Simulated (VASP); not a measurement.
```
CELL_PARAMETERS angstrom
      1.31941    -2.28528     0.00000
      1.31941     2.28528     0.00000
      0.00000     0.00000     4.63744
ATOMIC_POSITIONS crystal
  Zn 0.33333 0.66667 0.25000
  Zn 0.66667 0.33333 0.75000
```

Method: PBEsol GGA, VASP's PBE PAW potentials (set 64) (plane waves; VASP). Run with 480 eV cut-off, 14×14×8 Γ-centred mesh, first-order Methfessel-Paxton smearing of 0.10 eV, potentials Zn.

Each row applies one change to this cell, which was relaxed at other settings and keeps the small stress of the first row; at a fixed cut-off the stress holds a Pulay part, so it need not integrate to ΔE exactly. Stress is in GPa, positive when the cell is compressed.

```
change                                    ΔE (meV/atom)   σxx   σyy    σzz  largest shear component, with its sign (GPa)  largest force (eV/Å)
----------------------------------------  -------------  ----  ----  -----  --------------------------------------------  --------------------
none                                                0.0  0.80  0.80   0.19                                          0.00                 0.000
atom 2 (Zn) moved by -0.100 Å along x               2.2  0.91  0.84   0.33                                         -0.19                 0.086
uniaxial strain of +1.0 % along z                   0.1  0.00  0.00  -0.35                                          0.00                 0.000
uniaxial strain of -1.0 % along z                   0.9  1.29  1.29   1.70                                          0.00                 0.000
biaxial strain of -1.0 % in the xy plane            3.9  3.37  3.37   1.98                                          0.00                 0.000
atom 1 (Zn) moved by 0.200 Å along y                7.2  0.56  1.52   0.70                                          0.00                 0.129
```

Failed runs are left out, and for metals the shear rows, which the mesh's noise covers. Zn's elastic response is also sensitive to the k-mesh and smearing, and only one setting was run: the very uneven stresses for stretching and compressing along z may be partly numerical and shouldn't be read as elastic constants.

The crystal is Zn in the hcp structure. Its relaxed c axis, 4.64 Å, and its c/a ratio are clearly smaller than real zinc's, so the rows describe this computed cell and not the metal at its measured shape.
